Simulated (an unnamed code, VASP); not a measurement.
## Cross-check of TiPbS3 between VASP and the unnamed code

Aim: how closely do two programs agree when they are given the same cell, functional and k mesh? The cell is generated by rule, not measured, and may not be a known phase. The cell is taken from a series of runs on this material, whose earlier steps may have relaxed, scaled, displaced or heated it; both programs get it as it stands.

Calculated with the unnamed code; plane waves, with VASP 6.6.1 beside it; PBEsol.

The structure was built from a prototype and need not be the compound's stable phase.

### 1. Starting point

The structure is cubic, space group Pm-3m (No. 221). The conventional cell has a = 4.930 Å, b = 4.930 Å, c = 4.930 Å, α = 90.00°, β = 90.00°, γ = 90.00°. Nearest to Pb lie 12 S at 3.49 Å. Nearest to Ti lie 6 S at 2.47 Å. Nearest to S lie 2 Ti at 2.47 Å. Farther neighbours and most contacts between anions are not listed.

### 2. VASP: relaxation of cell and atoms, PBEsol

The relaxed volume is the usual yardstick between codes: in a stiff, nearly cubic crystal its relative difference is about their pressure difference at one cell divided by the bulk modulus.

Lines of VASP's logs that name or quote its potential files are left out.

The input, INCAR:

```
PREC = Accurate
ENCUT = 600
EDIFF = 1E-6
ISMEAR = -1
SIGMA = 0.02
LREAL = False
LASPH = True
NELM = 100
ALGO = Normal
ISIF = 3
LWAVE = False
LCHARG = False
GGA = PS
IBRION = 2
NSW = 100
EDIFFG = -0.01
```

The input, POSCAR:

```
TiPbS3
1.0
    4.9302000000      0.0000000000      0.0000000000
    0.0000000000      4.9302000000      0.0000000000
    0.0000000000      0.0000000000      4.9302000000
Pb Ti S
1 1 3
Direct
    0.0000000000      0.0000000000      0.0000000000
    0.5000000000      0.5000000000      0.5000000000
    0.5000000000      0.5000000000      0.0000000000
    0.5000000000      0.0000000000      0.5000000000
    0.0000000000      0.5000000000      0.5000000000
```

The input, KPOINTS:

```
regular mesh
0
Gamma
  4 4 4
```

The projector-augmented-wave data sets are Pb_d, Ti_sv and S (PBE family, release 64).

Run with:

```
$ mpirun -np 1 vasp_std > vasp.out
```

Numbers of over 12 decimals in the logs are rounded to 6 here.

Output:

```text
[banner, memory and clock lines left out]
POSCAR found type information on POSCAR PbTiS
 POSCAR found :  3 types and       5 ions
|                                                                             |
|                                                                             |
|     You enforced a specific xc type in the INCAR file but a different       |
|     [... a line on the potential file left out ...]
|     I HOPE YOU KNOW WHAT YOU ARE DOING!                                     |
|                                                                             |

 LDA part: xc-table for (Slater+PW92), standard interpolation
 POSCAR, INCAR and KPOINTS ok, starting setup
 FFT: planning ... GRIDC
 FFT: planning ... GRID_SOFT
 FFT: planning ... GRID
 WAVECAR not read
 entering main loop
N       E                     dE             d eps       ncg     rms          rms(c)
DAV:   1     0.492255489161E+03    0.49226E+03   -0.22520E+04   520   0.192E+03
DAV:   2     0.429125228513E+02   -0.44934E+03   -0.44148E+03   532   0.493E+02
DAV:   3    -0.290809650832E+02   -0.71993E+02   -0.69768E+02   880   0.176E+02
DAV:   4    -0.343395525578E+02   -0.52586E+01   -0.52457E+01   734   0.409E+01
DAV:   5    -0.346498284871E+02   -0.31028E+00   -0.31006E+00   800   0.868E+00    0.140E+01
DAV:   6    -0.308377958364E+02    0.38120E+01   -0.45962E+01   700   0.401E+01    0.147E+01
DAV:   7    -0.299604712094E+02    0.87732E+00   -0.42713E+01   716   0.357E+01    0.725E+00
DAV:   8    -0.290025228586E+02    0.95795E+00   -0.29397E+00   580   0.112E+01    0.255E+00
DAV:   9    -0.291422934810E+02   -0.13977E+00   -0.15371E+00   748   0.605E+00    0.324E+00
DAV:  10    -0.289825091901E+02    0.15978E+00   -0.88587E-01   662   0.535E+00    0.563E-01
DAV:  11    -0.289918171649E+02   -0.93080E-02   -0.52456E-02   668   0.138E+00    0.904E-01
DAV:  12    -0.289881947329E+02    0.36224E-02   -0.35735E-03   750   0.399E-01    0.712E-01
DAV:  13    -0.289846207085E+02    0.35740E-02   -0.24667E-02   698   0.800E-01    0.446E-01
DAV:  14    -0.289831582650E+02    0.14624E-02   -0.25603E-03   698   0.302E-01    0.507E-02
DAV:  15    -0.289833035149E+02   -0.14525E-03   -0.23917E-04   656   0.112E-01    0.148E-01
DAV:  16    -0.289832054922E+02    0.98023E-04   -0.75869E-04   716   0.143E-01    0.850E-02
DAV:  17    -0.289831433881E+02    0.62104E-04   -0.10079E-04   726   0.539E-02    0.582E-03
DAV:  18    -0.289831431065E+02    0.28158E-06   -0.28237E-06   530   0.104E-02
   1 F= -.28983143E+02 E0= -.28978454E+02  d E =-.289831E+02
       N       E                     dE             d eps       ncg     rms          rms(c)
DAV:   1    -0.444524733591E+02   -0.15469E+02   -0.41031E+02   546   0.215E+02    0.288E+01
DAV:   2    -0.315321234854E+02    0.12920E+02   -0.49161E+01   594   0.104E+02    0.913E+00
DAV:   3    -0.297991216138E+02    0.17330E+01   -0.13700E+01   672   0.314E+01    0.620E+00
DAV:   4    -0.293319429700E+02    0.46718E+00   -0.38884E+00   776   0.188E+01    0.267E+00
DAV:   5    -0.293568792611E+02   -0.24936E-01   -0.10163E+00   724   0.612E+00    0.180E+00
DAV:   6    -0.293734277291E+02   -0.16548E-01   -0.32719E-02   774   0.103E+00    0.144E+00
DAV:   7    -0.294217830950E+02   -0.48355E-01   -0.15011E-01   756   0.225E+00    0.631E-01
DAV:   8    -0.294147458377E+02    0.70373E-02   -0.34844E-02   678   0.127E+00    0.332E-01
DAV:   9    -0.294149685550E+02   -0.22272E-03   -0.54466E-03   734   0.478E-01    0.122E-01
DAV:  10    -0.294148846156E+02    0.83939E-04   -0.31642E-04   742   0.107E-01    0.967E-02
DAV:  11    -0.294148799736E+02    0.46420E-05   -0.11998E-04   770   0.606E-02    0.575E-02
DAV:  12    -0.294148708426E+02    0.91310E-05   -0.69339E-05   678   0.635E-02    0.192E-02
DAV:  13    -0.294148713177E+02   -0.47512E-06   -0.46192E-06   710   0.124E-02
   2 F= -.29414871E+02 E0= -.29414644E+02  d E =-.431728E+00
       N       E                     dE             d eps       ncg     rms          rms(c)
DAV:   1    -0.306213598655E+02   -0.12065E+01   -0.35043E+01   562   0.778E+01    0.786E+00
DAV:   2    -0.301409265654E+02    0.48043E+00   -0.87646E+00   642   0.294E+01    0.439E+00
DAV:   3    -0.295971799744E+02    0.54375E+00   -0.21775E+00   602   0.110E+01    0.243E+00
DAV:   4    -0.294969458446E+02    0.10023E+00   -0.54020E-01   652   0.764E+00    0.581E-01
DAV:   5    -0.295021169637E+02   -0.51711E-02   -0.68654E-02   808   0.147E+00    0.506E-01
DAV:   6    -0.295051694238E+02   -0.30525E-02   -0.17346E-02   770   0.955E-01    0.263E-01
DAV:   7    -0.295065050098E+02   -0.13356E-02   -0.70973E-03   744   0.422E-01    0.108E-01
DAV:   8    -0.295069168288E+02   -0.41182E-03   -0.21497E-03   738   0.297E-01    0.991E-02
DAV:   9    -0.295067693980E+02    0.14743E-03   -0.51123E-04   716   0.137E-01    0.421E-02
DAV:  10    -0.295067394160E+02    0.29982E-04   -0.14689E-04   816   0.697E-02    0.135E-02
DAV:  11    -0.295067371188E+02    0.22973E-05   -0.77987E-06   638   0.182E-02    0.716E-03
DAV:  12    -0.295067368414E+02    0.27736E-06   -0.44957E-06   542   0.142E-02
   3 F= -.29506737E+02 E0= -.29505201E+02  d E =-.523594E+00
[... lines that VASP prints between these steps are left out, but for these:]
 reached required accuracy - stopping structural energy minimisation
```

OUTCAR, selected parts (step 2):

```text
 ion  position               nearest neighbor table
   1  0.000  0.000  0.000-
   2  0.500  0.500  0.500-   3 2.47   4 2.47   5 2.47   3 2.47   4 2.47   5 2.47
   3  0.500  0.500  0.000-   2 2.47   2 2.47
   4  0.500  0.000  0.500-   2 2.47   2 2.47
   5  0.000  0.500  0.500-   2 2.47   2 2.47

----------------------------------------------------------------------------------------

  volume of cell :     119.8377

  direct lattice vectors                    reciprocal lattice vectors
     4.930200000  0.000000000  0.000000000     0.202831528  0.000000000  0.000000000
     0.000000000  4.930200000  0.000000000     0.000000000  0.202831528  0.000000000
     0.000000000  0.000000000  4.930200000     0.000000000  0.000000000  0.202831528

 Following reciprocal coordinates:
            Coordinates               Weight
  0.000000  0.000000  0.000000      1.000000
  0.250000  0.000000  0.000000      6.000000
  0.500000  0.000000  0.000000      3.000000
  0.250000  0.250000  0.000000     12.000000
  0.500000  0.250000  0.000000     12.000000
  0.500000  0.500000  0.000000      3.000000
  0.250000  0.250000  0.250000      8.000000
  0.500000  0.250000  0.250000     12.000000
  0.500000  0.500000  0.250000      6.000000
  0.500000  0.500000  0.500000      1.000000
   k-points           NKPTS =     10   k-points in BZ     NKDIM =     10   number of bands    NBANDS=     26
   number of dos      NEDOS =    301   number of ions     NIONS =      5
   total plane-waves  NPLWV =  64000
   dimension x,y,z NGX =    40 NGY =   40 NGZ =   40
   dimension x,y,z NGXF=    80 NGYF=   80 NGZF=   80
   ions per type =               1   1   3
   NGX,Y,Z   is equivalent  to a cutoff of  13.49, 13.49, 13.49 a.u.
   NGXF,Y,Z  is equivalent  to a cutoff of  26.98, 26.98, 26.98 a.u.
 SYSTEM =  unknown system
[...]
3     -27.2587      2.00000
      4     -27.2587      2.00000
      5     -11.1286      2.00000
      6     -11.1186      2.00000
      7     -11.1186      2.00000
      8     -11.1179      2.00000
      9     -11.1116      2.00000
     10      -6.9058      2.00000
     11      -6.1551      2.00000
     12      -5.5604      2.00000
     13      -1.8622      2.00000
     14       1.8289      2.00000
     15       2.6339      2.00000
     16       2.6339      2.00000
     17       2.8093      2.00000
     18       2.8093      2.00000
     19       4.2273      2.00000
     20       4.9563      2.00000
     21       5.5068      2.00000
     22       5.5068      2.00000
     23       6.2459      1.75460
     24       6.9411      0.00000
     25       7.8397      0.00000
     26       7.9249      0.00000

 k-point     4 :       0.2500    0.2500    0.0000
  band No.  band energies     occupation
      1     -50.8754      2.00000
      2     -27.2629      2.00000
      3     -27.2629      2.00000
      4     -27.2587      2.00000
      5     -11.1271      2.00000
      6     -11.1212      2.00000
      7     -11.1203      2.00000
      8     -11.1151      2.00000
      9     -11.1151      2.00000
     10      -7.0984      2.00000
     11      -5.7478      2.00000
     12      -5.6516      2.00000
     13      -1.9842      2.00000
     14       1.9956      2.00000
     15       2.0738      2.00000
     16       2.1951      2.00000
     17       2.9535      2.00000
     18       3.8212      2.00000
     19       4.0958      2.00000
     20       4.4493      2.00000
     21       4.8572      2.00000
     22       5.2771      2.00000
     23       7.3170      0.00000
     24       7.4456      0.00000
     25       7.5977      0.00000
     26       7.9847      0.00000

 k-point     5 :       0.5000    0.2500    0.0000
  band No.  band energies     occupation
      1     -50.8753      2.00000
      2     -27.2670      2.00000
      3     -27.2628      2.00000
      4     -27.2586      2.00000
      5     -11.1278      2.00000
      6     -11.1240      2.00000
      7     -11.1184      2.00000
      8     -11.1149      2.00000
      9     -11.1129      2.00000
     10      -6.6410      2.00000
     11      -6.0354      2.00000
     12      -5.6396      2.00000
     13      -2.1811      2.00000
     14       1.5346      2.00000
     15       2.3717      2.00000
     16       2.5563      2.00000
     17       2.8144      2.00000
     18       3.0284      2.00000
     19       4.1103      2.00000
     20       4.1233      2.00000
     21       4.4005      2.00000
     22       5.4542      2.00000
     23       7.4646      0.00000
     24       7.7075      0.00000
     25       8.1901      0.00000
     26       8.2538      0.00000

 k-point     6 :       0.5000    0.5000    0.0000
  band No.  band energies     occupation
      1     -50.8752      2.00000
      2     -27.2669      2.00000
      3     -27.2669      2.00000
      4     -27.2585      2.00000
      5     -11.1368      2.00000
      6     -11.1211      2.00000
      7     -11.1181      2.00000
      8     -11.1181      2.00000
      9     -11.1063      2.00000
     10      -6.1937      2.00000
     11      -5.8986      2.00000
     12      -5.8986      2.00000
     13      -2.5128      2.00000
     14       1.1586      2.00000
     15       2.4435      2.00000
     16       2.9414      2.00000
     17       3.1169      2.00000
     18       3.1169      2.00000
     19       3.2947      2.00000
     20       3.2947      2.00000
     21       3.4924      2.00000
     22       6.3444      0.09892
     23       7.1580      0.00000
     24       8.2188      0.00000
     25       8.2191      0.00000
     26       8.4822      0.00000

------------------------ aborting loop because EDIFF is reached ----------------------------------------

  FORCE on cell =-STRESS in cart. coord.  units (eV):
  Direction    XX          YY          ZZ          XY          YZ          ZX
  --------------------------------------------------------------------------------------
  augment   131.67798   131.67798   131.67798     0.00000    -0.00000     0.00000
  -------------------------------------------------------------------------------------
  Total       -0.0011062     -0.0011062     -0.0011062     -0.0000000     -0.0000000     -0.0000000
  in kB       -0.0171148     -0.0171148     -0.0171148     -0.0000000     -0.0000000     -0.0000000
  external PRESSURE =      -0.0171148 kB  Pullay stress =       0.0000000 kB

 VOLUME and BASIS-vectors are now :
 -----------------------------------------------------------------------------
  energy-cutoff  :      600.00
  volume of cell :      103.55
      direct lattice vectors                 reciprocal lattice vectors
     4.695945500 -0.000000000 -0.000000000     0.212949661  0.000000000 -0.000000000
    -0.000000000  4.695945500 -0.000000000     0.000000000  0.212949661 -0.000000000
     0.000000000  0.000000000  4.695945500     0.000000000  0.000000000  0.212949661

 POSITION                                       TOTAL-FORCE (eV/Angst)
 -----------------------------------------------------------------------------------
      0.00000      0.00000      0.00000         0.000000     -0.000000      0.000000
      2.34797      2.34797      2.34797        -0.000000     -0.000000      0.000000
      2.34797      2.34797     -0.00000         0.000000      0.000000      0.000000
      2.34797      0.00000      2.34797         0.000000      0.000000      0.000000
      0.00000      2.34797      2.34797         0.000000      0.000000      0.000000
 -----------------------------------------------------------------------------------
    total drift:                                0.000000      0.000000     -0.000000

  FREE ENERGIE OF THE ION-ELECTRON SYSTEM (eV)
  ---------------------------------------------------
  free  energy   TOTEN  =       -29.5067368414 eV

  energy  without entropy=      -29.5036647459  energy(sigma->0) =      -29.50520079

 reached required accuracy - stopping structural energy minimisation

[... 4 further parts left out ...]
```

CONTCAR:

```
TiPbS3
   1.00000000000000
     4.6959454998993442   -0.0000000000000000   -0.0000000000000000
    -0.0000000000000000    4.6959454998993442   -0.0000000000000000
     0.0000000000000000    0.0000000000000000    4.6959454998993442
  Pb              Ti              S
     1     1     3
Direct
     0.0000000000000000    0.0000000000000000    0.0000000000000000
     0.5000000000000000    0.5000000000000000    0.5000000000000000
     0.5000000000000000    0.5000000000000000    0.0000000000000000
     0.5000000000000000    0.0000000000000000    0.5000000000000000
     0.0000000000000000    0.5000000000000000    0.5000000000000000
```

This run has no spin polarisation, so a moment on Ti, if there is one, isn't seen.

[end of part 1 of 2]

[Lines on the potential files, build, host, timing and source positions are cut from VASP's logs without a mark.]

[Logs are printed without paths, hosts, clocks, repeated set-up lines and the standing remarks that a program may print on its own settings, such as how far it seeks lower states.]

[Hosts, paths, dates, database ids (printed as entryN), source tags and the programs' standing remarks are cut or masked in the printed files.]

[VASP runs that did not converge can be left out without a line of their own.]
